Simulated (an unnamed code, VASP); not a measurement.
One calculation of ScGa, two programs

```
Ga Sc
1.0
     0.00000    2.78259    2.78259
     2.78259    0.00000    2.78259
     2.78259    2.78259    0.00000
Ga Sc
1 1
Direct
  0.50000 0.50000 0.50000
  0.00000 0.00000 0.00000
```

Alike in both runs: functional r2SCAN; k mesh 6 × 6 × 6; no spin polarisation.

The unnamed code relaxed the structure, and its values are those at the end. VASP's run is a single point on that final structure, the one shown.

|  | VASP | unnamed code |
| --- | --- | --- |
| version | VASP 6.6.1 | unnamed code |
| potentials or method | VASP PAW PBE potentials, release 64 (Ga_d, Sc_sv) | PAW plane waves |
| plane-wave cutoff (eV) | 550 | 500 |
| occupations | fermi-dirac, width 0.1 eV | fermi-dirac |
| valence electrons in the cell | 24 | 24 |

|  | VASP | unnamed code | unnamed code less VASP |
| --- | --- | --- | --- |
| gap on the k mesh at the Fermi level (eV) | none | none | - |
| pressure (GPa) | 0.3 | 0.0 | -0.24 |

VASP's potentials were made for PBE, not for r2SCAN. A gap of «none» marks a metal or a gap that the smearing closes.
